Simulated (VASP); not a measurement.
# Ni(110): what the settings do to the work function, part 4 of 6

Wanted: the error that each setting leaves in the work function or ionisation potential of Ni(110).

VASP 6.6.1, plane waves and PAW; the level of theory is named at each step.

Still holding for the runs below: The magnetic state follows from one typed start and may not be the lowest.

So far. Step 5 (Another mesh, mesh points along a 10, k-mesh 10×15×1): Against the base run its depth below the vacuum changes by +0.02 eV and the energy by +1.0 meV an atom. Step 9 (Another vacuum, vacuum width 24): Against the base run its depth below the vacuum changes by +0.01 eV and the energy by +0.0 meV an atom.

### 11. A lower cutoff, ENCUT 210

Level of this step: PBE, spin-polarised from a ferromagnetic start; plane waves and PAW (Ni) (VASP).

A lower cutoff is cheaper, and the test is whether a potential difference survives it better than the total energy.

INCAR

```
SYSTEM = Ni
PREC = Normal
ENCUT = 210
EDIFF = 1E-06
NELM = 120
ISMEAR = 1
SIGMA = 0.1
LREAL = .FALSE.
ALGO = Normal
GGA = PE
NBANDS = 51
ISPIN = 2
MAGMOM = 1 1 1 1 1 1 1
LASPH = .TRUE.
LMAXMIX = 4
LORBIT = 11
LWAVE = .FALSE.
LCHARG = .FALSE.
KPAR = 4
IDIPOL = 3
LDIPOL = .TRUE.
DIPOL = 0.5 0.5 0.5
LVHAR = .TRUE.
LVACPOTAV = .TRUE.
```

POSCAR

```
Ni
1.0
    3.5200000000      0.0000000000      0.0000000000
    0.0000000000      2.4890158698      0.0000000000
    0.0000000000      0.0000000000     25.4670476093
Ni
7
Direct
    0.0000000000      0.0000000000      0.3533978551
    0.5000000000      0.5000000000      0.4022652367
    0.0000000000      0.0000000000      0.4511326184
    0.5000000000      0.5000000000      0.5000000000
    0.0000000000      0.0000000000      0.5488673816
    0.5000000000      0.5000000000      0.5977347633
    0.0000000000      0.0000000000      0.6466021449
```

KPOINTS

```
Automatic mesh
0
Gamma
7 10 1
0 0 0
```

Potentials, in the order of the species: Ni (PBE family, release 64).

Launch:

```console
$ mpirun -np 4 vasp_std
```

The program printed:

```text
[... set-up lines as in an earlier step ...]
 entering main loop
       N       E                     dE             d eps       ncg     rms          rms(c)
DAV:   1     0.280955715635E+03    0.28096E+03   -0.19649E+04  5112   0.696E+02
DAV:   2    -0.287289415851E+02   -0.30968E+03   -0.29242E+03  5066   0.209E+02
DAV:   3    -0.421368947165E+02   -0.13408E+02   -0.13087E+02  5407   0.578E+01
DAV:   4    -0.422608238571E+02   -0.12393E+00   -0.12386E+00  5772   0.510E+00
[...]
DAV:  40    -0.338341935504E+02   -0.52464E-05   -0.97239E-08  3342   0.182E-03    0.108E-03
DAV:  41    -0.338341953142E+02   -0.17638E-05   -0.34725E-08  3259   0.140E-03    0.116E-03
DAV:  42    -0.338341958601E+02   -0.54588E-06   -0.15926E-08  3140   0.100E-03
 [... a notice as in an earlier step ...]

   1 F= -.33834196E+02 E0= -.33834740E+02  d E =0.163371E-02  mag=     4.8102
 [... a notice as in an earlier step ...]
```

It took 31 s on 4 MPI ranks of Intel Xeon 6975P-C (Granite Rapids), shared host; peak memory 0.8 GiB.

Parts of OUTCAR (step 11):

```text
  Total      -41.6370434    -41.6353023    -41.2416322      0.0000000      0.0000000      0.0000000
  in kB     -298.9795863   -298.9670838   -296.1402904      0.0000000      0.0000000      0.0000000
  external PRESSURE =    -298.0289868 kB  Pullay stress =       0.0000000 kB

 POSITION                                       TOTAL-FORCE (eV/Angst)
 -----------------------------------------------------------------------------------
      0.00000      0.00000      9.00000        -0.000000     -0.000000      0.831957
      1.76000      1.24451     10.24451         0.000000      0.000000     -0.383634
      0.00000      0.00000     11.48902         0.000000     -0.000000     -0.222285
      1.76000      1.24451     12.73352         0.000000     -0.000000      0.000000
      0.00000      0.00000     13.97803         0.000000     -0.000000      0.222285
      1.76000      1.24451     15.22254         0.000000     -0.000000      0.383634
      0.00000      0.00000     16.46705        -0.000000     -0.000000     -0.831957
 -----------------------------------------------------------------------------------
    total drift:                                0.000000     -0.000000     -0.000000

  FREE ENERGIE OF THE ION-ELECTRON SYSTEM (eV)
  ---------------------------------------------------
  free  energy   TOTEN  =       -33.8341958601 eV

  energy  without entropy=      -33.8358295739  energy(sigma->0) =      -33.83474043

 magnetization (x)
# of ion       s       p       d       tot
------------------------------------------
    1        0.002  -0.012   0.771   0.761
    2       -0.006  -0.023   0.719   0.690
    3       -0.006  -0.023   0.708   0.680
    4       -0.006  -0.022   0.667   0.639
    5       -0.006  -0.023   0.708   0.680
    6       -0.006  -0.023   0.719   0.690
    7        0.002  -0.012   0.771   0.761
--------------------------------------------------
tot         -0.024  -0.139   5.063   4.900

[... 1 part as in an earlier step ...]

[... 2 further parts left out ...]
[key lines of the parts left out:]
E-fermi :   0.1263
```

Numbers from this step:

```yaml
electronic_cycles: 42
free_energy_toten: -33.83 eV
energy_at_zero_smearing: -33.83 eV
fermi_energy: 0.1263 eV
moment_of_the_cell_from_the_last_line_of_the_log: 4.810 μB
highest_filled_level_below_the_vacuum: 4.624 eV
```

Against the base run its depth below the vacuum changes by +0.12 eV and the energy by +275.3 meV an atom. The program printed no vacuum level, so the number is read from the planar average a third of the way across the gap.

### 12. A lower cutoff, ENCUT 280

INCAR, as its differences from that of step 11:

```diff
@@ -2,3 +2,3 @@
 PREC = Normal
-ENCUT = 210
+ENCUT = 280
 EDIFF = 1E-06
```

POSCAR is that of step 11.

KPOINTS is that of step 11.

Launch:

```console
$ mpirun -np 4 vasp_std
```

The program printed:

```text
[... set-up lines as in an earlier step ...]
 entering main loop
       N       E                     dE             d eps       ncg     rms          rms(c)
DAV:   1     0.379625154537E+03    0.37963E+03   -0.22083E+04  4960   0.923E+02
DAV:   2    -0.162089188116E+02   -0.39583E+03   -0.37429E+03  4970   0.259E+02
DAV:   3    -0.419632433944E+02   -0.25754E+02   -0.24725E+02  5374   0.909E+01
DAV:   4    -0.423127885457E+02   -0.34955E+00   -0.34900E+00  5652   0.116E+01
[...]
DAV:  41    -0.357387694933E+02   -0.31806E-05   -0.48680E-08  3267   0.184E-03    0.133E-03
DAV:  42    -0.357387712301E+02   -0.17368E-05   -0.21416E-08  3291   0.144E-03    0.381E-04
DAV:  43    -0.357387717515E+02   -0.52144E-06   -0.10091E-08  3118   0.644E-04
 [... a notice as in an earlier step ...]

   1 F= -.35738772E+02 E0= -.35740272E+02  d E =0.450011E-02  mag=     4.9046
```

It took 44 s on 4 MPI ranks; peak memory 1 GiB.

Parts of OUTCAR (step 12):

```text
  Total       -4.3973550     -3.7655300     -3.1289518      0.0000000      0.0000000      0.0000000
  in kB      -31.5757138    -27.0388219    -22.4677990      0.0000000      0.0000000      0.0000000
  external PRESSURE =     -27.0274449 kB  Pullay stress =       0.0000000 kB

 POSITION                                       TOTAL-FORCE (eV/Angst)
 -----------------------------------------------------------------------------------
      0.00000      0.00000      9.00000        -0.000000     -0.000000      0.621191
      1.76000      1.24451     10.24451         0.000000     -0.000000     -0.456284
      0.00000      0.00000     11.48902         0.000000     -0.000000     -0.121445
      1.76000      1.24451     12.73352         0.000000     -0.000000      0.000000
      0.00000      0.00000     13.97803         0.000000     -0.000000      0.121445
      1.76000      1.24451     15.22254         0.000000     -0.000000      0.456284
      0.00000      0.00000     16.46705        -0.000000      0.000000     -0.621191
 -----------------------------------------------------------------------------------
    total drift:                                0.000000     -0.000000      0.000000

  FREE ENERGIE OF THE ION-ELECTRON SYSTEM (eV)
  ---------------------------------------------------
  free  energy   TOTEN  =       -35.7387717515 eV

  energy  without entropy=      -35.7432718635  energy(sigma->0) =      -35.74027179

 magnetization (x)
# of ion       s       p       d       tot
------------------------------------------
    1       -0.000  -0.016   0.791   0.775
    2       -0.006  -0.027   0.741   0.708
    3       -0.007  -0.025   0.724   0.692
    4       -0.007  -0.025   0.677   0.645
    5       -0.007  -0.025   0.724   0.692
    6       -0.006  -0.027   0.741   0.708
    7       -0.000  -0.016   0.791   0.775
--------------------------------------------------
tot         -0.033  -0.160   5.188   4.994

[... 1 part as in an earlier step ...]

[... 2 further parts left out ...]
[key lines of the parts left out:]
E-fermi :   0.2786
```

Numbers from this step:

```yaml
electronic_cycles: 43
free_energy_toten: -35.74 eV
energy_at_zero_smearing: -35.74 eV
fermi_energy: 0.2786 eV
moment_of_the_cell_from_the_last_line_of_the_log: 4.905 μB
vacuum_levels: 4.785, 4.785 eV
work_functions_of_the_upper_and_lower_face: 4.506, 4.506 eV
highest_filled_level_below_the_vacuum: 4.506 eV
```

Against the base run its depth below the vacuum changes by +0.00 eV and the energy by +3.1 meV an atom.

### 13. Another smearing width, SIGMA 0.02

The width trades sharpness at the Fermi level against the mesh needed.

INCAR, as its differences from that of step 12:

```diff
@@ -2,3 +2,3 @@
 PREC = Normal
-ENCUT = 280
+ENCUT = 350
 EDIFF = 1E-06
@@ -6,3 +6,3 @@
 ISMEAR = 1
-SIGMA = 0.1
+SIGMA = 0.02
 LREAL = .FALSE.
```

POSCAR is that of step 12.

KPOINTS is that of step 12.

Launch:

```console
$ mpirun -np 4 vasp_std
```

The program printed:

```text
[... set-up lines as in an earlier step ...]
 entering main loop
       N       E                     dE             d eps       ncg     rms          rms(c)
DAV:   1     0.433643618032E+03    0.43364E+03   -0.24645E+04  4896   0.110E+03
DAV:   2    -0.964501611368E+01   -0.44329E+03   -0.41953E+03  4933   0.285E+02
DAV:   3    -0.417806118013E+02   -0.32136E+02   -0.30405E+02  5280   0.107E+02
DAV:   4    -0.423210077222E+02   -0.54040E+00   -0.53922E+00  5487   0.159E+01
[...]
DAV:  42    -0.357620021720E+02   -0.40524E-05   -0.55464E-08  3356   0.214E-03    0.241E-03
DAV:  43    -0.357620043860E+02   -0.22140E-05   -0.30546E-08  3379   0.234E-03    0.127E-03
DAV:  44    -0.357620053045E+02   -0.91845E-06   -0.19723E-08  3148   0.120E-03
 [... a notice as in an earlier step ...]

   1 F= -.35762005E+02 E0= -.35762002E+02  d E =-.111736E-04  mag=     4.8541
```

The job ended after 56 s (4 MPI ranks; peak memory 1.2 GiB; 3.6 min of CPU time).

From OUTCAR (step 13):

```text
  Total       -3.7140129     -2.8867129     -2.3800372     -0.0000000      0.0000000      0.0000000
  in kB      -26.6688971    -20.7283745    -17.0901311     -0.0000000      0.0000000      0.0000000
  external PRESSURE =     -21.4958009 kB  Pullay stress =       0.0000000 kB

 POSITION                                       TOTAL-FORCE (eV/Angst)
 -----------------------------------------------------------------------------------
      0.00000      0.00000      9.00000        -0.000000      0.000000      0.647455
      1.76000      1.24451     10.24451        -0.000000      0.000000     -0.472739
      0.00000      0.00000     11.48902         0.000000      0.000000     -0.122164
      1.76000      1.24451     12.73352        -0.000000      0.000000     -0.000000
      0.00000      0.00000     13.97803         0.000000      0.000000      0.122164
      1.76000      1.24451     15.22254        -0.000000      0.000000      0.472739
      0.00000      0.00000     16.46705        -0.000000      0.000000     -0.647455
 -----------------------------------------------------------------------------------
    total drift:                                0.000000      0.000000      0.000000

  FREE ENERGIE OF THE ION-ELECTRON SYSTEM (eV)
  ---------------------------------------------------
  free  energy   TOTEN  =       -35.7620053045 eV

  energy  without entropy=      -35.7619941309  energy(sigma->0) =      -35.76200158

 magnetization (x)
# of ion       s       p       d       tot
------------------------------------------
    1       -0.000  -0.016   0.781   0.765
    2       -0.007  -0.027   0.733   0.700
    3       -0.007  -0.026   0.715   0.683
    4       -0.007  -0.025   0.674   0.642
    5       -0.007  -0.026   0.715   0.683
    6       -0.007  -0.027   0.733   0.700
    7       -0.000  -0.016   0.781   0.765
--------------------------------------------------
tot         -0.035  -0.162   5.134   4.937

[... 2 parts as in an earlier step ...]

[... 1 further part left out ...]
[key lines of the parts left out:]
E-fermi :   0.2854
```

Numbers from this step:

- electronic cycles: 44
- free energy (TOTEN): -35.76 eV
- Fermi energy: 0.2854 eV
- moment of the cell, from the last line of the log: 4.854 μB
- vacuum levels: 4.788, 4.788 eV
- work functions of the upper and lower face: 4.503, 4.503 eV
- highest filled level below the vacuum: 4.503 eV

Against the base run its depth below the vacuum changes by -0.00 eV and the energy by +0.0 meV an atom.

### 14. Another smearing width, SIGMA 0.4

INCAR, as its differences from that of step 13:

```diff
@@ -6,3 +6,3 @@
 ISMEAR = 1
-SIGMA = 0.02
+SIGMA = 0.4
 LREAL = .FALSE.
```

POSCAR is that of step 13.

KPOINTS is that of step 13.

Launch:

```console
$ mpirun -np 4 vasp_std
```

The program printed:

```text
[... set-up lines as in an earlier step ...]
 entering main loop
       N       E                     dE             d eps       ncg     rms          rms(c)
DAV:   1     0.433649402585E+03    0.43365E+03   -0.24645E+04  4896   0.110E+03
DAV:   2    -0.965891155436E+01   -0.44331E+03   -0.41948E+03  4933   0.285E+02
DAV:   3    -0.417844002081E+02   -0.32125E+02   -0.30403E+02  5280   0.107E+02
DAV:   4    -0.423246581716E+02   -0.54026E+00   -0.53910E+00  5487   0.159E+01
[...]
DAV:  39    -0.357832263415E+02   -0.43920E-05   -0.53119E-08  3315   0.192E-03    0.615E-04
DAV:  40    -0.357832283146E+02   -0.19731E-05   -0.29456E-08  3292   0.135E-03    0.288E-04
DAV:  41    -0.357832290693E+02   -0.75463E-06   -0.11774E-08  3268   0.813E-04
 [... a notice as in an earlier step ...]

   1 F= -.35783229E+02 E0= -.35765515E+02  d E =-.531433E-01  mag=     5.0525
```

Wall time 53 s (4 MPI ranks); peak memory 1.2 GiB.

From OUTCAR (step 14):

```text
  Total       -3.5674144     -2.8860837     -2.1418091      0.0000000      0.0000000      0.0000000
  in kB      -25.6162297    -20.7238564    -15.3795070      0.0000000      0.0000000      0.0000000
  external PRESSURE =     -20.5731977 kB  Pullay stress =       0.0000000 kB

 POSITION                                       TOTAL-FORCE (eV/Angst)
 -----------------------------------------------------------------------------------
      0.00000      0.00000      9.00000        -0.000000     -0.000000      0.622309
      1.76000      1.24451     10.24451         0.000000     -0.000000     -0.485894
      0.00000      0.00000     11.48902         0.000000     -0.000000     -0.115848
      1.76000      1.24451     12.73352         0.000000     -0.000000      0.000000
      0.00000      0.00000     13.97803         0.000000     -0.000000      0.115848
      1.76000      1.24451     15.22254         0.000000     -0.000000      0.485894
      0.00000      0.00000     16.46705         0.000000      0.000000     -0.622309
 -----------------------------------------------------------------------------------
    total drift:                                0.000000      0.000000      0.000000

  FREE ENERGIE OF THE ION-ELECTRON SYSTEM (eV)
  ---------------------------------------------------
  free  energy   TOTEN  =       -35.7832290693 eV

  energy  without entropy=      -35.7300858093  energy(sigma->0) =      -35.76551465

 magnetization (x)
# of ion       s       p       d       tot
------------------------------------------
    1        0.000  -0.015   0.824   0.810
    2       -0.007  -0.026   0.747   0.715
    3       -0.006  -0.025   0.730   0.699
    4       -0.006  -0.024   0.707   0.677
    5       -0.006  -0.025   0.730   0.699
    6       -0.007  -0.026   0.747   0.715
    7        0.000  -0.015   0.824   0.810
--------------------------------------------------
tot         -0.031  -0.156   5.309   5.122

[... 2 parts as in an earlier step ...]

[... 1 further part left out ...]
[key lines of the parts left out:]
E-fermi :   0.2797
```

This step gave:

```
electronic cycles                                 : 41
free energy (TOTEN)                               : -35.78 eV
energy at zero smearing                           : -35.77 eV
Fermi energy                                      : 0.2797 eV
moment of the cell, from the last line of the log : 5.053 μB
vacuum levels                                     : 4.787, 4.787 eV
work functions of the upper and lower face        : 4.507, 4.507 eV
highest filled level below the vacuum             : 4.507 eV
```

Spin moment in the PAW sphere by atom:

| atom | spin moment in the PAW sphere (μB) |
| --- | --- |
| Ni1 | 0.810 |
| Ni2 | 0.715 |
| Ni3 | 0.699 |
| Ni4 | 0.677 |
| Ni5 | 0.699 |
| Ni6 | 0.715 |
| Ni7 | 0.810 |

Against the base run its depth below the vacuum changes by +0.00 eV and the energy by -0.5 meV an atom.

### 15. The ladder

Times are for 4 MPI ranks of Intel Xeon 6975P-C (Granite Rapids), shared host. The series side by side:

| no. | run | electronic cycles | cutoff used less the lowest (eV) | free energy (TOTEN) (eV) | pressure (GPa) | moment of the cell, from the last line of the log (μB) | time | memory (GiB) |
| --- | --- | --- | --- | --- | --- | --- | --- | --- |
| 1 | base run | 43 | 140 | -35.76 | -2.134 | 4.908 | 66 s | 1.3 |
| 2 | series over the cutoff | 42 | 0 | -33.83 | -29.80 | 4.810 | 31 s | 0.8 |
| 3 | series over the cutoff | 43 | 70 | -35.74 | -2.703 | 4.905 | 44 s | 1.0 |
| 4 | series over the smearing | 44 | 140 | -35.76 | -2.150 | 4.854 | 56 s | 1.2 |
| 5 | series over the smearing | 41 | 140 | -35.78 | -2.057 | 5.053 | 53 s | 1.2 |

(Continued in part 5 of 6.)

[Lines on the potential files, build, host, timing and source positions are cut from VASP's logs without a mark.]

[Logs are printed without paths, hosts, clocks, repeated set-up lines and the standing remarks that a program may print on its own settings, such as how far it seeks lower states.]

[Hosts, paths, dates, database ids (printed as entryN), source tags and the programs' standing remarks are cut or masked in the printed files.]

[Runs that stopped without an error message from VASP are left out.]

[In band tables of VASP the shares of atoms and orbitals are scaled to a sum of 1 inside the atoms' spheres.]
